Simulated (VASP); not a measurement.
Calculation: PBE GGA, VASP's PBE PAW potentials (set 64) (plane waves; VASP 6.6.1).

The input files of a VASP run:

File POSCAR:
```
NbN
1
    0.0000000000     2.1950000000     2.1950000000
    2.1950000000     0.0000000000     2.1950000000
    2.1950000000     2.1950000000     0.0000000000
Nb N
1 1
Direct
  0.0000000000   0.0000000000   0.0000000000
  0.5000000000   0.5000000000   0.5000000000
```

File KPOINTS:
```
Automatic
0
G
 13 13 13
0 0 0
```

INCAR:
```
ALGO = Normal
EDIFF = 1E-6
ENCUT = 520
GGA = PE
ISIF = 2
ISMEAR = 1
LASPH = .TRUE.
LCHARG = .FALSE.
LMAXMIX = 4
LREAL = .FALSE.
LWAVE = .FALSE.
NELM = 100
PREC = Accurate
SIGMA = 0.3
SYSTEM = NbN
```

POTCAR, in this order: Nb_sv N (PBE.64 set). Program: vasp_std.

Output

**OUTCAR**
```
 ion  position               nearest neighbor table
   1  0.000  0.000  0.000-   2 2.19   2 2.19   2 2.19   2 2.19   2 2.19   2 2.19
   2  0.500  0.500  0.500-   1 2.19   1 2.19   1 2.19   1 2.19   1 2.19   1 2.19
  LATTYP: Found a face centered cubic cell.
 ALAT       =     4.3900000000
 Subroutine PRICEL returns:
 Original cell was already a primitive cell.
 Subroutine GETGRP returns: Found 48 space group operations
The static configuration has the point symmetry O_h .
The dynamic configuration has the point symmetry O_h .
 Subroutine INISYM returns: Found 48 space group operations
 Subroutine IBZKPT returns following result:
 Found     84 irreducible k-points:

 Following reciprocal coordinates:
            Coordinates               Weight
  0.000000  0.000000  0.000000      1.000000
  0.076923  0.000000  0.000000      8.000000
  0.153846  0.000000  0.000000      8.000000
  0.230769  0.000000  0.000000      8.000000
  0.307692  0.000000  0.000000      8.000000
  0.384615  0.000000  0.000000      8.000000
  0.461538  0.000000  0.000000      8.000000
  0.076923  0.076923  0.000000      6.000000
  0.153846  0.076923  0.000000     24.000000
...
```

### OSZICAR
```
       N       E                     dE             d eps       ncg     rms          rms(c)
DAV:   1     0.166740011568E+03    0.16674E+03   -0.10514E+04  2184   0.146E+03
DAV:   2    -0.142640947531E+02   -0.18100E+03   -0.17458E+03  2539   0.502E+02
DAV:   3    -0.234383385403E+02   -0.91742E+01   -0.86982E+01  3107   0.959E+01
DAV:   4    -0.239636517300E+02   -0.52531E+00   -0.52371E+00  3239   0.226E+01
DAV:   5    -0.239814252202E+02   -0.17773E-01   -0.17766E-01  3253   0.326E+00    0.129E+01
DAV:   6    -0.206819749869E+02    0.32995E+01   -0.15699E+01  3517   0.385E+01    0.459E+00
DAV:   7    -0.205454435218E+02    0.13653E+00   -0.80854E-01  3106   0.101E+01    0.277E+00
DAV:   8    -0.205344241637E+02    0.11019E-01   -0.18084E-01  2989   0.461E+00    0.853E-01
DAV:   9    -0.205305612343E+02    0.38629E-02   -0.36675E-02  2984   0.193E+00    0.459E-01
DAV:  10    -0.205307270666E+02   -0.16583E-03   -0.22803E-03  3193   0.616E-01    0.167E-01
DAV:  11    -0.205306124524E+02    0.11461E-03   -0.74047E-04  2802   0.273E-01    0.380E-02
DAV:  12    -0.205306106422E+02    0.18102E-05   -0.38946E-05  2935   0.771E-02    0.831E-03
DAV:  13    -0.205306109279E+02   -0.28571E-06   -0.23724E-06  2298   0.219E-02
   1 F= -.20530611E+02 E0= -.20531780E+02  d E =0.350800E-02
```

### OUTCAR
```
------------------------ aborting loop because EDIFF is reached ----------------------------------------
  FORCE on cell =-STRESS in cart. coord.  units (eV):
  Direction    XX          YY          ZZ          XY          YZ          ZX
  --------------------------------------------------------------------------------------
  Total        0.8104097      0.8104097      0.8104097      0.0000000      0.0000000      0.0000000
  in kB       61.3877361     61.3877361     61.3877361      0.0000000      0.0000000      0.0000000
  external PRESSURE =      61.3877361 kB  Pullay stress =       0.0000000 kB
  volume of cell :       21.15
      direct lattice vectors                 reciprocal lattice vectors
     0.000000000  2.195000000  2.195000000    -0.227790433  0.227790433  0.227790433
     2.195000000  0.000000000  2.195000000     0.227790433 -0.227790433  0.227790433
     2.195000000  2.195000000  0.000000000     0.227790433  0.227790433 -0.227790433
  FREE ENERGIE OF THE ION-ELECTRON SYSTEM (eV)
  ---------------------------------------------------
  free  energy   TOTEN  =       -20.5306109279 eV

  energy  without entropy=      -20.5341189292  energy(sigma->0) =      -20.53178026
```
(Selected blocks of OUTCAR.)

The compound is NbN in the rock salt structure, the cubic δ form, which competes with hexagonal ones. The cell was not relaxed at this level. The run is one of a series of settings (SIGMA = 0.3 against the base run), some of them coarse on purpose. VASP warned that the highest band is occupied, so more bands are needed.
